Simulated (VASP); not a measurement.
These are r2SCAN meta-GGA, VASP's PBE PAW potentials (set 64) (plane waves; VASP) values and carry that method's errors.

VASP input:

KPOINTS:
```
Automatic mesh
0
Gamma
13 13 13
0 0 0
```

### POSCAR
```
TiB
1
    0.0000000000     2.1010000000     2.1010000000
    2.1010000000     0.0000000000     2.1010000000
    2.1010000000     2.1010000000     0.0000000000
Ti B
1 1
Direct
  0.2500000000   0.2500000000   0.2500000000
  0.0000000000   0.0000000000   0.0000000000
```

### INCAR
```
# general
SYSTEM   =  TiB
PREC     =  Accurate
ENCUT    =  520
LREAL    =  .FALSE.
LASPH    =  .TRUE.

# electronic loop
EDIFF    =  1E-6
NELM     =  100
ALGO     =  Normal
LMAXMIX  =  4
LMIXTAU  =  .TRUE.

# smearing
ISMEAR   =  1
SIGMA    =  0.1

# functional
METAGGA  =  R2SCAN

# ions
IBRION   =  2
NSW      =  60
ISIF     =  3
EDIFFG   =  -0.01

# output
LWAVE    =  .FALSE.
LCHARG   =  .FALSE.
```

POTCAR, in this order: Ti_sv B (PBE.64 set). Program: vasp_std.

The run wrote:

OSZICAR:
```
...
DAV:   2    -0.971706691236E+01   -0.12202E+03   -0.11796E+03  1887   0.387E+02
DAV:   3    -0.210803136748E+02   -0.11363E+02   -0.10922E+02  3020   0.111E+02
DAV:   4    -0.219533217996E+02   -0.87301E+00   -0.86945E+00  2375   0.237E+01
DAV:   5    -0.219740051604E+02   -0.20683E-01   -0.20670E-01  2526   0.362E+00    0.275E+01
DAV:   6    -0.154017485609E+02    0.65723E+01   -0.16183E+01  2102   0.699E+01    0.489E+00
DAV:   7    -0.158991188590E+02   -0.49737E+00   -0.26758E+00  2276   0.229E+01    0.599E+00
DAV:   8    -0.156898924522E+02    0.20923E+00   -0.44985E-01  2170   0.102E+01    0.180E+00
DAV:   9    -0.157948537988E+02   -0.10496E+00   -0.41460E-01  2584   0.889E+00    0.662E-01
DAV:  10    -0.157647645788E+02    0.30089E-01   -0.79488E-02  2016   0.384E+00    0.492E-01
DAV:  11    -0.157589257419E+02    0.58388E-02   -0.12821E-02  2023   0.128E+00    0.305E-01
DAV:  12    -0.157557896959E+02    0.31360E-02   -0.86513E-04  2188   0.327E-01    0.217E-01
DAV:  13    -0.157638701466E+02   -0.80805E-02   -0.88613E-03  2202   0.121E+00    0.895E-02
DAV:  14    -0.157646736502E+02   -0.80350E-03   -0.73472E-04  2148   0.292E-01    0.608E-02
DAV:  15    -0.157649753159E+02   -0.30167E-03   -0.17304E-04  2046   0.133E-01    0.320E-02
DAV:  16    -0.157650713456E+02   -0.96030E-04   -0.12038E-04  2191   0.111E-01    0.107E-02
DAV:  17    -0.157650718776E+02   -0.53205E-06   -0.49295E-05  2092   0.717E-02    0.939E-03
DAV:  18    -0.157650796510E+02   -0.77734E-05   -0.88649E-06  1950   0.361E-02    0.307E-03
DAV:  19    -0.157650797850E+02   -0.13399E-06   -0.12508E-06  1316   0.127E-02
   1 F= -.15765080E+02 E0= -.15764853E+02  d E =-.157651E+02
       N       E                     dE             d eps       ncg     rms          rms(c)
DAV:   1    -0.152831890429E+03   -0.13707E+03   -0.32089E+03  1854   0.107E+03    0.100E+02
DAV:   2    -0.534088004258E+02    0.99423E+02   -0.11631E+03  3192   0.275E+02    0.707E+01
DAV:   3    -0.176345350274E+02    0.35774E+02   -0.91913E+01  1873   0.837E+01    0.383E+01
DAV:   4    -0.123162746900E+02    0.53183E+01   -0.11297E+02  2420   0.774E+01    0.241E+01
DAV:   5    -0.156162240618E+02   -0.32999E+01   -0.20326E+01  2501   0.292E+01    0.281E+01
DAV:   6    -0.153186738199E+02    0.29755E+00   -0.29472E+01  2851   0.438E+01    0.106E+01
DAV:   7    -0.151865418405E+02    0.13213E+00   -0.11297E+00  2674   0.661E+00    0.103E+01
DAV:   8    -0.179131915349E+02   -0.27266E+01   -0.22584E+01  2828   0.352E+01    0.901E+00
DAV:   9    -0.172047321921E+02    0.70846E+00   -0.99763E+00  2818   0.243E+01    0.189E+00
DAV:  10    -0.174258821715E+02   -0.22115E+00   -0.16896E-01  2286   0.499E+00    0.283E+00
DAV:  11    -0.175343383818E+02   -0.10846E+00   -0.19588E-01  2870   0.282E+00    0.262E+00
DAV:  12    -0.176742063054E+02   -0.13987E+00   -0.32125E-01  2805   0.459E+00    0.110E+00
DAV:  13    -0.176645913625E+02    0.96149E-02   -0.73424E-02  2112   0.237E+00    0.886E-01
DAV:  14    -0.176656555228E+02   -0.10642E-02   -0.34239E-03  2818   0.519E-01    0.911E-01
DAV:  15    -0.176649763503E+02    0.67917E-03   -0.10478E-04  2400   0.882E-02    0.909E-01
DAV:  16    -0.176623199720E+02    0.26564E-02   -0.44288E-04  2727   0.143E-01    0.887E-01
DAV:  17    -0.176595637736E+02    0.27562E-02   -0.11747E-03  1908   0.430E-01    0.899E-01
DAV:  18    -0.176581998208E+02    0.13640E-02   -0.58194E-02  2781   0.196E+00    0.111E+00
DAV:  19    -0.176689576169E+02   -0.10758E-01   -0.18767E-02  2917   0.131E+00    0.106E+00
DAV:  20    -0.176701877486E+02   -0.12301E-02   -0.94524E-04  2199   0.348E-01    0.909E-01
DAV:  21    -0.176688419573E+02    0.13458E-02   -0.31536E-03  2667   0.429E-01    0.557E-01
DAV:  22    -0.176687285558E+02    0.11340E-03   -0.93921E-04  2940   0.217E-01    0.439E-01
DAV:  23    -0.176684722074E+02    0.25635E-03   -0.29569E-04  2211   0.134E-01    0.342E-01
DAV:  24    -0.176680133990E+02    0.45881E-03   -0.14656E-03  2814   0.253E-01    0.139E-01
DAV:  25    -0.176680549147E+02   -0.41516E-04   -0.24969E-04  2993   0.133E-01    0.386E-02
DAV:  26    -0.176680600507E+02   -0.51360E-05   -0.62765E-05  2642   0.770E-02    0.332E-02
DAV:  27    -0.176680508217E+02    0.92290E-05   -0.16618E-05  2346   0.421E-02    0.377E-02
DAV:  28    -0.176680438869E+02    0.69348E-05   -0.45822E-06  2459   0.217E-02    0.354E-02
DAV:  29    -0.176680477412E+02   -0.38543E-05   -0.59926E-05  2662   0.741E-02    0.130E-02
DAV:  30    -0.176680505678E+02   -0.28266E-05   -0.14935E-06  1637   0.136E-02    0.624E-03
DAV:  31    -0.176680521685E+02   -0.16007E-05   -0.94508E-07  1014   0.885E-03    0.262E-03
DAV:  32    -0.176680525749E+02   -0.40640E-06   -0.40753E-07   987   0.571E-03
   2 F= -.17668053E+02 E0= -.17668055E+02  d E =-.190297E+01
       N       E                     dE             d eps       ncg     rms          rms(c)
DAV:   1    -0.434250683556E+02   -0.25757E+02   -0.58120E+02  1887   0.335E+02    0.380E+01
DAV:   2    -0.198682143551E+02    0.23557E+02   -0.61994E+01  2064   0.142E+02    0.133E+01
DAV:   3    -0.185614975457E+02    0.13067E+01   -0.19324E+01  2745   0.451E+01    0.544E+00
DAV:   4    -0.196061778293E+02   -0.10447E+01   -0.16826E+01  2594   0.405E+01    0.738E+00
DAV:   5    -0.187157627785E+02    0.89042E+00   -0.45492E+00  2125   0.227E+01    0.128E+00
DAV:   6    -0.187261377237E+02   -0.10375E-01   -0.30006E-01  2294   0.536E+00    0.656E-01
DAV:   7    -0.188157642719E+02   -0.89627E-01   -0.36808E-01  2348   0.374E+00    0.111E+00
DAV:   8    -0.188668020940E+02   -0.51038E-01   -0.10124E-01  2784   0.308E+00    0.970E-01
DAV:   9    -0.188855678395E+02   -0.18766E-01   -0.41066E-02  2890   0.223E+00    0.216E-01
DAV:  10    -0.188870980122E+02   -0.15302E-02   -0.59133E-03  2043   0.716E-01    0.146E-01
DAV:  11    -0.188870928435E+02    0.51688E-05   -0.80138E-04  2638   0.253E-01    0.713E-02
DAV:  12    -0.188873177290E+02   -0.22489E-03   -0.12028E-03  2340   0.252E-01    0.534E-02
DAV:  13    -0.188873243491E+02   -0.66201E-05   -0.20653E-04  2038   0.165E-01    0.211E-02
DAV:  14    -0.188873388709E+02   -0.14522E-04   -0.31757E-05  2482   0.436E-02    0.148E-02
DAV:  15    -0.188873098297E+02    0.29041E-04   -0.21782E-05  2416   0.656E-02    0.131E-02
DAV:  16    -0.188873218575E+02   -0.12028E-04   -0.22259E-06  1858   0.209E-02    0.489E-03
DAV:  17    -0.188873152394E+02    0.66181E-05   -0.59978E-07   987   0.123E-02    0.238E-03
DAV:  18    -0.188873171600E+02   -0.19206E-05   -0.30459E-07   957   0.640E-03    0.131E-03
DAV:  19    -0.188873167725E+02    0.38745E-06   -0.12254E-07   945   0.363E-03
   3 F= -.18887317E+02 E0= -.18887497E+02  d E =-.312224E+01
       N       E                     dE             d eps       ncg     rms          rms(c)
DAV:   1    -0.189058624530E+02   -0.18545E-01   -0.37657E-01  2003   0.994E+00    0.118E+00
DAV:   2    -0.188896649539E+02    0.16197E-01   -0.12056E-01  2309   0.472E+00    0.306E-01
DAV:   3    -0.188877928970E+02    0.18721E-02   -0.92870E-03  2347   0.103E+00    0.954E-02
DAV:   4    -0.188880245424E+02   -0.23165E-03   -0.15589E-03  2203   0.419E-01    0.580E-02
DAV:   5    -0.188880469811E+02   -0.22439E-04   -0.88373E-04  2386   0.275E-01    0.373E-02
DAV:   6    -0.188882164543E+02   -0.16947E-03   -0.15267E-04  2019   0.142E-01    0.286E-02
DAV:   7    -0.188882102479E+02    0.62064E-05   -0.25171E-04  2280   0.199E-01    0.275E-02
DAV:   8    -0.188882881866E+02   -0.77939E-04   -0.95240E-05  2022   0.151E-01    0.702E-03
DAV:   9    -0.188883353870E+02   -0.47200E-04   -0.26360E-05  2591   0.647E-02    0.433E-03
DAV:  10    -0.188883409341E+02   -0.55471E-05   -0.17618E-06  1829   0.163E-02    0.240E-03
DAV:  11    -0.188883267150E+02    0.14219E-04   -0.22182E-06  1629   0.102E-02    0.390E-03
DAV:  12    -0.188883308149E+02   -0.40999E-05   -0.45286E-07   972   0.845E-03    0.957E-04
DAV:  13    -0.188883265859E+02    0.42290E-05   -0.69845E-08   942   0.401E-03    0.269E-04
DAV:  14    -0.188883263912E+02    0.19469E-06   -0.21059E-08   942   0.142E-03
   4 F= -.18888326E+02 E0= -.18888505E+02  d E =-.312325E+01
```

OUTCAR:
```
------------------------ aborting loop because EDIFF is reached ----------------------------------------
  FORCE on cell =-STRESS in cart. coord.  units (eV):
  Direction    XX          YY          ZZ          XY          YZ          ZX
  --------------------------------------------------------------------------------------
  Total       -0.0158995     -0.0158995     -0.0158995     -0.0000000      0.0000000      0.0000000
  in kB       -0.8386469     -0.8386469     -0.8386469     -0.0000000      0.0000000      0.0000000
  external PRESSURE =      -0.8386469 kB  Pullay stress =       0.0000000 kB
  volume of cell :       30.37
      direct lattice vectors                 reciprocal lattice vectors
     0.000000000  2.476441482  2.476441482    -0.201902611  0.201902611  0.201902611
     2.476441482 -0.000000000  2.476441482     0.201902611 -0.201902611  0.201902611
     2.476441482  2.476441482 -0.000000000     0.201902611  0.201902611 -0.201902611
 POSITION                                       TOTAL-FORCE (eV/Angst)
 -----------------------------------------------------------------------------------
      1.23822      1.23822      1.23822        -0.000000     -0.000000     -0.000000
      0.00000      0.00000      0.00000         0.000000      0.000000      0.000000
 -----------------------------------------------------------------------------------
    total drift:                               -0.000000     -0.000000     -0.000000
  FREE ENERGIE OF THE ION-ELECTRON SYSTEM (eV)
  ---------------------------------------------------
  free  energy   TOTEN  =       -18.8883263912 eV

  energy  without entropy=      -18.8888629846  energy(sigma->0) =      -18.88850526

 reached required accuracy - stopping structural energy minimisation
```
(Selected blocks of OUTCAR.)

**CONTCAR**
```
TiB
   1.00000000000000
     0.0000000000000000    2.4764414821553595    2.4764414821553595
     2.4764414821553595   -0.0000000000000000    2.4764414821553595
     2.4764414821553595    2.4764414821553595   -0.0000000000000000
  Ti              B
     1     1
Direct
     0.2500000000000000    0.2500000000000000    0.2500000000000000
     0.0000000000000000    0.0000000000000000    0.0000000000000000
```

Energy and stress use the plane-wave basis of the starting cell. As the cell grows so much, the effective cutoff at the end is well below 520 eV, and the final energy and volume need a fresh run from the relaxed cell.

The structure comes from a measured TiB entry (F-43m) of the Crystallography Open Database, whose conditions weren't checked. This run relaxes it, and the cubic lattice constant grows from 4.20 to 4.95 Å. So large a change casts doubt on the entry's zinc-blende assignment or composition. The well-known phase of TiB is orthorhombic (FeB type), so treat this cell as hypothetical. Symmetry was kept, so distortions that lower it aren't found. The electron count is odd and the run is not spin-polarised, which forces a metal.
